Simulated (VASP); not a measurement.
Data:

```
CELL_PARAMETERS angstrom
      0.00000     3.06000     3.06000
      3.06000     0.00000     3.06000
      3.06000     3.06000     0.00000
ATOMIC_POSITIONS crystal
  Li 0.23856 0.26144 0.27778
  Li 0.75000 0.75000 0.75000
  Se 0.00000 0.00000 0.00000
```

These are PBE GGA, VASP's PBE PAW potentials (set 64) (plane waves; VASP 6.6.1) values and carry that method's errors. Numerical set-up: 520 eV cut-off, 5×5×5 Γ-centred mesh, Gaussian smearing of 0.050 eV, potentials Li_sv Se.

Question: The ions are relaxed. What does this cell relax into?

Answer: 
```
CELL_PARAMETERS angstrom
      0.00000     3.06000     3.06000
      3.06000     0.00000     3.06000
      3.06000     3.06000     0.00000
ATOMIC_POSITIONS crystal
  Li 0.24649 0.25391 0.25877
  Li 0.74598 0.75335 0.75946
  Se 0.99610 0.00418 0.00955
```
Space group Fm-3m (225), at a tolerance of 0.03 Å.

Question: How much energy does the relaxation gain?

Answer: The energy (σ→0) changes by -5.4 meV/atom, in 7 ionic steps.

| step | E(σ→0) (eV) | max force (eV/Å) | pressure (GPa) | volume (Å³) |
|---|---|---|---|---|
| 1 | -11.0985 | 0.253 | -1.60 | 57.31 |
| 2 | -11.1029 | 0.214 | -1.63 | 57.31 |
| 3 | -11.1116 | 0.103 | -1.69 | 57.31 |
| 4 | -11.1094 | 0.154 | -1.66 | 57.31 |
| 5 | -11.1138 | 0.054 | -1.70 | 57.31 |
| 6 | -11.1143 | 0.035 | -1.70 | 57.31 |
| 7 | -11.1148 | 0.009 | -1.71 | 57.31 |

The compound is Li2Se in the antifluorite structure. In the starting cell atoms are displaced from their ideal sites. This run relaxes the ions in a fixed cell.
